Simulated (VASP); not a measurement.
These are PBE GGA, VASP's PBE PAW potentials (set 64) (plane waves; VASP) values and carry that method's errors.

A VASP calculation is set up with these files.

### KPOINTS
```
Automatic mesh
0
Gamma
5 4 1
0 0 0
```

POSCAR:
```
CaS(110) slab
1
    4.0420973798     0.0000000000     0.0000000000
    0.0000000000     5.7163883452     0.0000000000
    0.0000000000     0.0000000000    31.2379525674
Ca S
8 8
Direct
  0.0000000000   0.0000000000   0.2792263678
  0.5000000000   0.5000000000   0.3342832653
  0.0000000000   0.0000000000   0.4041891463
  0.5000000000   0.5000000000   0.4665521340
  0.0000000000   0.0000000000   0.5334478660
  0.5000000000   0.5000000000   0.5958108537
  0.0000000000   0.0000000000   0.6657167347
  0.5000000000   0.5000000000   0.7207736322
  0.5000000000   0.0000000000   0.3375868530
  0.0000000000   0.5000000000   0.2729950582
  0.5000000000   0.0000000000   0.4675971358
  0.0000000000   0.5000000000   0.4025588680
  0.5000000000   0.0000000000   0.5974411320
  0.0000000000   0.5000000000   0.5324028642
  0.5000000000   0.0000000000   0.7270049418
  0.0000000000   0.5000000000   0.6624131470
```

### INCAR
```
ALGO  =  Normal
DIPOL  =  0.5 0.5 0.5
EDIFF  =  1E-6
ENCUT  =  400
GGA  =  PE
IDIPOL  =  3
ISMEAR  =  0
LASPH  =  .TRUE.
LCHARG  =  .FALSE.
LDIPOL  =  .TRUE.
LORBIT  =  11
LREAL  =  .FALSE.
LVHAR  =  .TRUE.
LWAVE  =  .FALSE.
NELM  =  100
NELMIN  =  4
PREC  =  Normal
SIGMA  =  0.05
SYSTEM  =  CaS(110) slab
```

POTCAR, in this order: Ca_sv S (PBE.64 set). Program: vasp_std. Read from the step before: WAVECAR.

The resulting files:

### OSZICAR
```
       N       E                     dE             d eps       ncg     rms          rms(c)
DAV:   1    -0.802744755265E+02   -0.80274E+02   -0.24684E-05  1588   0.196E-02    0.147E-02
DAV:   2    -0.802744749778E+02    0.54871E-06   -0.47424E-06  1396   0.776E-03    0.676E-03
DAV:   3    -0.802744743957E+02    0.58207E-06   -0.15517E-06  1152   0.555E-03    0.245E-03
DAV:   4    -0.802744744638E+02   -0.68114E-07   -0.16559E-06  1216   0.330E-03
   1 F= -.80274474E+02 E0= -.80274474E+02  d E =-.423335E-18
```

OUTCAR:
```
------------------------ aborting loop because EDIFF is reached ----------------------------------------
  FORCE on cell =-STRESS in cart. coord.  units (eV):
  Direction    XX          YY          ZZ          XY          YZ          ZX
  --------------------------------------------------------------------------------------
  Total        3.2702205     -6.9446336     -0.4302136      0.0000000      0.0000000      0.0000000
  in kB        7.2589960    -15.4151893     -0.9549567      0.0000000      0.0000000      0.0000000
  external PRESSURE =      -3.0370500 kB  Pullay stress =       0.0000000 kB
  volume of cell :      721.79
      direct lattice vectors                 reciprocal lattice vectors
     4.042097380  0.000000000  0.000000000     0.247396316  0.000000000  0.000000000
     0.000000000  5.716388345  0.000000000     0.000000000  0.174935631  0.000000000
     0.000000000  0.000000000 31.237952567     0.000000000  0.000000000  0.032012341
 POSITION                                       TOTAL-FORCE (eV/Angst)
 -----------------------------------------------------------------------------------
      0.00000      0.00000      8.72246         0.000000      0.000000     -0.001965
      2.02105      2.85819     10.44232         0.000000      0.000000      0.004085
      0.00000      0.00000     12.62604         0.000000      0.000000      0.020917
      2.02105      2.85819     14.57413         0.000000      0.000000      0.003023
      0.00000      0.00000     16.66382         0.000000      0.000000     -0.003023
      2.02105      2.85819     18.61191         0.000000      0.000000     -0.020917
      0.00000      0.00000     20.79563         0.000000      0.000000     -0.004085
      2.02105      2.85819     22.51549         0.000000      0.000000      0.001965
      2.02105      0.00000     10.54552         0.000000      0.000000     -0.003583
      0.00000      2.85819      8.52781         0.000000      0.000000      0.010615
      2.02105      0.00000     14.60678         0.000000      0.000000      0.010038
      0.00000      2.85819     12.57511         0.000000      0.000000      0.005734
      2.02105      0.00000     18.66284         0.000000      0.000000     -0.005734
      0.00000      2.85819     16.63118         0.000000      0.000000     -0.010038
      2.02105      0.00000     22.71015         0.000000      0.000000     -0.010615
      0.00000      2.85819     20.69243         0.000000      0.000000      0.003583
 -----------------------------------------------------------------------------------
    total drift:                                0.000000      0.000000      0.000000
  FREE ENERGIE OF THE ION-ELECTRON SYSTEM (eV)
  ---------------------------------------------------
  free  energy   TOTEN  =       -80.2744744638 eV

  energy  without entropy=      -80.2744744638  energy(sigma->0) =      -80.27447446

 total charge

# of ion       s       p       d       tot
------------------------------------------
    1        2.035   5.844   0.243   8.122
    2        2.034   5.857   0.245   8.136
    3        2.031   5.855   0.236   8.122
    4        2.031   5.855   0.237   8.123
    5        2.031   5.855   0.237   8.123
    6        2.031   5.855   0.236   8.122
    7        2.034   5.857   0.245   8.136
    8        2.035   5.844   0.243   8.122
    9        1.315   2.481   0.000   3.797
   10        1.319   2.416   0.000   3.735
   11        1.314   2.470   0.000   3.784
   12        1.314   2.461   0.000   3.775
   13        1.314   2.461   0.000   3.775
   14        1.314   2.470   0.000   3.784
   15        1.319   2.416   0.000   3.735
   16        1.315   2.481   0.000   3.797
--------------------------------------------------
tot         26.788  66.481   1.921  95.191
```
(Selected blocks of OUTCAR.)

The cell is a thin slab with vacuum, built from CaS (rock salt): (110) face.
